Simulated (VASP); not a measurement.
Calculation: PBEsol GGA, VASP's PBE PAW potentials (set 64) (plane waves; VASP).

Gaps are without spin-orbit coupling.

```json
{
  "volume_per_atom": "18.48 Å³/atom",
  "band gap (over mesh and band path)": "0.56 eV",
  "smallest direct gap (over mesh and band path)": "0.56 eV"
}
```

Question: Which relaxed crystal gives these values?
A. CuCl, F-43m (216)
B. RbBr, Fm-3m (225)
C. GaSe, R3m (160)
D. BaTe, Fm-3m (225)

Answer: A, CuCl, F-43m (216)
